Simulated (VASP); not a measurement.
All values below come from PBE GGA, VASP's PBE PAW potentials (set 64) (plane waves; VASP).

VASP input:

### KPOINTS
```
K-points
0
gamma
  7 7 1
0 0 0
```

### POSCAR
```
MoSeS
1.0
  3.2510760970   0.0000000000   0.0000000000
 -1.6255380485   2.8155144721   0.0000000000
  0.0000000000   0.0000000000  20.2907945524
Mo Se S
2 2 2
direct
  0.3333330000   0.6666670000   0.1336044615
  0.6666670000   0.3333330000   0.4682971238
  0.3333330000   0.6666670000   0.5521013341
  0.3333330000   0.6666670000   0.3845574107
  0.6666670000   0.3333330000   0.0576892040
  0.6666670000   0.3333330000   0.2093504660
```

INCAR:
```
SYSTEM = MoSeS
PREC = Accurate; ENCUT = 400; LREAL = F
LASPH = T
EDIFF = 1E-6; NELM = 100; ALGO = Normal
LMAXMIX = 4
ISMEAR = 0; SIGMA = 0.05
GGA = PE
IBRION = 2; NSW = 60; ISIF = 3
EDIFFG = -0.02
LWAVE = F; LCHARG = F
```

POTCAR, in this order: Mo_sv Se S (PBE.64 set). Program: vasp_std.

The run wrote:

File OSZICAR:
```
...
DAV:   5    -0.417776677060E+02    0.16065E-05   -0.64036E-06   547   0.163E-02    0.790E-03
DAV:   6    -0.417776675055E+02    0.20045E-06   -0.24533E-06   394   0.867E-03
  41 F= -.41777668E+02 E0= -.41777668E+02  d E =-.269000E-03
       N       E                     dE             d eps       ncg     rms          rms(c)
DAV:   1    -0.417777164884E+02   -0.48782E-04   -0.13525E-01   496   0.264E+00    0.190E-01
DAV:   2    -0.417777859122E+02   -0.69424E-04   -0.79006E-03   540   0.543E-01    0.970E-02
DAV:   3    -0.417776739406E+02    0.11197E-03   -0.57557E-04   563   0.141E-01    0.461E-02
DAV:   4    -0.417776479127E+02    0.26028E-04   -0.10339E-04   625   0.516E-02    0.296E-02
DAV:   5    -0.417776402958E+02    0.76169E-05   -0.27049E-05   619   0.328E-02    0.160E-02
DAV:   6    -0.417776395119E+02    0.78394E-06   -0.10611E-05   566   0.159E-02    0.530E-03
DAV:   7    -0.417776410071E+02   -0.14952E-05   -0.20841E-06   434   0.748E-03    0.305E-03
DAV:   8    -0.417776429372E+02   -0.19301E-05   -0.55980E-07   353   0.414E-03    0.173E-03
DAV:   9    -0.417776445942E+02   -0.16570E-05   -0.40498E-07   333   0.268E-03    0.958E-04
DAV:  10    -0.417776451957E+02   -0.60148E-06   -0.12606E-07   248   0.149E-03
  42 F= -.41777645E+02 E0= -.41777645E+02  d E =-.246690E-03
       N       E                     dE             d eps       ncg     rms          rms(c)
DAV:   1    -0.417777019214E+02   -0.57327E-04   -0.62160E-02   496   0.179E+00    0.130E-01
DAV:   2    -0.417777416851E+02   -0.39764E-04   -0.36501E-03   554   0.369E-01    0.668E-02
DAV:   3    -0.417776873434E+02    0.54342E-04   -0.27049E-04   577   0.958E-02    0.316E-02
DAV:   4    -0.417776754424E+02    0.11901E-04   -0.47842E-05   604   0.351E-02    0.205E-02
DAV:   5    -0.417776711223E+02    0.43201E-05   -0.12032E-05   641   0.223E-02    0.109E-02
DAV:   6    -0.417776695422E+02    0.15801E-05   -0.47365E-06   519   0.110E-02    0.354E-03
DAV:   7    -0.417776693417E+02    0.20052E-06   -0.10073E-06   255   0.521E-03
  43 F= -.41777669E+02 E0= -.41777669E+02  d E =-.270836E-03
       N       E                     dE             d eps       ncg     rms          rms(c)
DAV:   1    -0.417776716858E+02   -0.21436E-05   -0.20670E-03   496   0.327E-01    0.234E-02
DAV:   2    -0.417776727126E+02   -0.10268E-05   -0.12269E-04   547   0.675E-02    0.125E-02
DAV:   3    -0.417776708820E+02    0.18306E-05   -0.89272E-06   513   0.175E-02    0.601E-03
DAV:   4    -0.417776703965E+02    0.48543E-06   -0.14050E-06   319   0.679E-03
  44 F= -.41777670E+02 E0= -.41777670E+02  d E =-.271891E-03
       N       E                     dE             d eps       ncg     rms          rms(c)
DAV:   1    -0.417776707604E+02    0.12159E-06   -0.13353E-03   496   0.264E-01    0.179E-02
DAV:   2    -0.417776715622E+02   -0.80186E-06   -0.76324E-05   554   0.537E-02    0.992E-03
DAV:   3    -0.417776703537E+02    0.12086E-05   -0.50777E-06   506   0.134E-02    0.502E-03
DAV:   4    -0.417776699874E+02    0.36624E-06   -0.94759E-07   276   0.559E-03
  45 F= -.41777670E+02 E0= -.41777670E+02  d E =-.271482E-03
       N       E                     dE             d eps       ncg     rms          rms(c)
DAV:   1    -0.417775700896E+02    0.10026E-03   -0.55146E-02   496   0.159E+00    0.128E-01
DAV:   2    -0.417777647356E+02   -0.19465E-03   -0.25378E-03   621   0.302E-01    0.428E-02
DAV:   3    -0.417777419025E+02    0.22833E-04   -0.16098E-04   593   0.710E-02    0.273E-02
DAV:   4    -0.417777409494E+02    0.95313E-06   -0.28218E-05   611   0.280E-02    0.149E-02
DAV:   5    -0.417777401512E+02    0.79823E-06   -0.56121E-06   496   0.133E-02
  46 F= -.41777740E+02 E0= -.41777740E+02  d E =-.701638E-04
       N       E                     dE             d eps       ncg     rms          rms(c)
DAV:   1    -0.417777380990E+02    0.28504E-05   -0.73281E-04   496   0.183E-01    0.141E-02
DAV:   2    -0.417777404327E+02   -0.23337E-05   -0.30116E-05   589   0.340E-02    0.488E-03
DAV:   3    -0.417777401278E+02    0.30493E-06   -0.96465E-07   374   0.652E-03
  47 F= -.41777740E+02 E0= -.41777740E+02  d E =-.701404E-04
       N       E                     dE             d eps       ncg     rms          rms(c)
DAV:   1    -0.417777907114E+02   -0.50279E-04   -0.48479E-02   496   0.165E+00    0.113E-01
DAV:   2    -0.417778433461E+02   -0.52635E-04   -0.23015E-03   519   0.324E-01    0.476E-02
DAV:   3    -0.417778150220E+02    0.28324E-04   -0.13651E-04   592   0.696E-02    0.246E-02
DAV:   4    -0.417778119273E+02    0.30947E-05   -0.41978E-05   641   0.356E-02    0.168E-02
DAV:   5    -0.417778121957E+02   -0.26836E-06   -0.61352E-06   572   0.158E-02
  48 F= -.41777812E+02 E0= -.41777812E+02  d E =-.720679E-04
       N       E                     dE             d eps       ncg     rms          rms(c)
DAV:   1    -0.417777997756E+02    0.12152E-04   -0.89059E-02   496   0.224E+00    0.151E-01
DAV:   2    -0.417778981942E+02   -0.98419E-04   -0.41625E-03   519   0.437E-01    0.638E-02
DAV:   3    -0.417778477564E+02    0.50438E-04   -0.23547E-04   599   0.920E-02    0.334E-02
DAV:   4    -0.417778423308E+02    0.54256E-05   -0.75762E-05   634   0.481E-02    0.232E-02
DAV:   5    -0.417778425994E+02   -0.26866E-06   -0.11105E-05   595   0.212E-02    0.136E-02
DAV:   6    -0.417778433165E+02   -0.71709E-06   -0.25433E-06   446   0.106E-02
  49 F= -.41777843E+02 E0= -.41777843E+02  d E =-.103189E-03
       N       E                     dE             d eps       ncg     rms          rms(c)
DAV:   1    -0.417777469995E+02    0.95600E-04   -0.44941E-02   496   0.161E+00    0.597E-02
DAV:   2    -0.417779028959E+02   -0.15590E-03   -0.19516E-03   519   0.283E-01    0.346E-02
DAV:   3    -0.417778907854E+02    0.12111E-04   -0.63364E-05   591   0.536E-02    0.190E-02
DAV:   4    -0.417778892042E+02    0.15812E-05   -0.19437E-05   578   0.221E-02    0.112E-02
DAV:   5    -0.417778896063E+02   -0.40208E-06   -0.37382E-06   495   0.129E-02
  50 F= -.41777890E+02 E0= -.41777890E+02  d E =-.462898E-04
       N       E                     dE             d eps       ncg     rms          rms(c)
DAV:   1    -0.417775763025E+02    0.31290E-03   -0.10971E-01   496   0.251E+00    0.931E-02
DAV:   2    -0.417779593251E+02   -0.38302E-03   -0.47351E-03   519   0.441E-01    0.538E-02
DAV:   3    -0.417779294117E+02    0.29913E-04   -0.14851E-04   591   0.828E-02    0.300E-02
DAV:   4    -0.417779252873E+02    0.41245E-05   -0.49819E-05   635   0.355E-02    0.175E-02
DAV:   5    -0.417779258214E+02   -0.53418E-06   -0.95419E-06   543   0.201E-02
  51 F= -.41777926E+02 E0= -.41777926E+02  d E =-.825049E-04
       N       E                     dE             d eps       ncg     rms          rms(c)
DAV:   1    -0.417779445819E+02   -0.19295E-04   -0.84375E-03   496   0.674E-01    0.405E-02
DAV:   2    -0.417779651323E+02   -0.20550E-04   -0.37654E-04   540   0.129E-01    0.205E-02
DAV:   3    -0.417779611862E+02    0.39461E-05   -0.17696E-05   561   0.264E-02    0.113E-02
DAV:   4    -0.417779608237E+02    0.36248E-06   -0.53509E-06   584   0.123E-02
  52 F= -.41777961E+02 E0= -.41777961E+02  d E =-.350022E-04
       N       E                     dE             d eps       ncg     rms          rms(c)
DAV:   1    -0.417778878522E+02    0.73334E-04   -0.76053E-02   496   0.202E+00    0.125E-01
DAV:   2    -0.417780838347E+02   -0.19598E-03   -0.34420E-03   569   0.384E-01    0.534E-02
DAV:   3    -0.417780470646E+02    0.36770E-04   -0.17027E-04   576   0.811E-02    0.293E-02
DAV:   4    -0.417780441009E+02    0.29637E-05   -0.48166E-05   626   0.360E-02    0.183E-02
DAV:   5    -0.417780432035E+02    0.89737E-06   -0.53627E-06   548   0.151E-02
  53 F= -.41778043E+02 E0= -.41778043E+02  d E =-.117382E-03
```

**OUTCAR**
```
------------------------ aborting loop because EDIFF is reached ----------------------------------------
  FORCE on cell =-STRESS in cart. coord.  units (eV):
  Direction    XX          YY          ZZ          XY          YZ          ZX
  --------------------------------------------------------------------------------------
  Total        0.0205530      0.0205530      0.0355050      0.0000000     -0.0000000      0.0000000
  in kB        0.1980982      0.1980982      0.3422115      0.0000000     -0.0000000      0.0000000
  external PRESSURE =       0.2461360 kB  Pullay stress =       0.0000000 kB
  volume of cell :      166.23
      direct lattice vectors                 reciprocal lattice vectors
     3.248024194 -0.000000000 -0.000000000     0.307879480  0.177754302 -0.000000000
    -1.624012097  2.812871447 -0.000000000     0.000000000  0.355508604 -0.000000000
     0.000000000  0.000000000 18.194334371     0.000000000  0.000000000  0.054962165
 POSITION                                       TOTAL-FORCE (eV/Angst)
 -----------------------------------------------------------------------------------
     -0.00000      1.87525      1.95796         0.000000     -0.000000      0.016343
      1.62401      0.93762      8.99205         0.000000      0.000000      0.003948
     -0.00000      1.87525     10.68849        -0.000000     -0.000000      0.009742
     -0.00000      1.87525      7.29555        -0.000000      0.000000     -0.001562
      1.62401      0.93762      0.41703        -0.000000      0.000000     -0.013941
      1.62401      0.93762      3.50061        -0.000000      0.000000     -0.014529
 -----------------------------------------------------------------------------------
    total drift:                               -0.000603      0.000348     -0.000868
  FREE ENERGIE OF THE ION-ELECTRON SYSTEM (eV)
  ---------------------------------------------------
  free  energy   TOTEN  =       -41.7780432035 eV

  energy  without entropy=      -41.7780432035  energy(sigma->0) =      -41.77804320

 reached required accuracy - stopping structural energy minimisation
```
(Selected blocks of OUTCAR.)

CONTCAR:
```
MoSeS
   1.00000000000000
     3.2480241942260490   -0.0000000000000033   -0.0000000000000000
    -1.6240120971130285    2.8128714468349458   -0.0000000000000001
     0.0000000000000001    0.0000000000000000   18.1943343707824141
  Mo              Se              S
     2     2     2
Direct
     0.3333330000000032    0.6666669999999968    0.1076139613861875
     0.6666669999999968    0.3333330000000032    0.4942222713957718
     0.3333330000000032    0.6666669999999968    0.5874628000441946
     0.3333330000000032    0.6666669999999968    0.4009791694029433
     0.6666669999999968    0.3333330000000032    0.0229207342482903
     0.6666669999999968    0.3333330000000032    0.1924010636226058
```

The cell holds a wide vacuum, so values per volume refer to the whole cell. Energy and stress use the plane-wave basis of the starting cell.

The cell is a sheet with vacuum, built from a database entry that may be metastable or hypothetical.
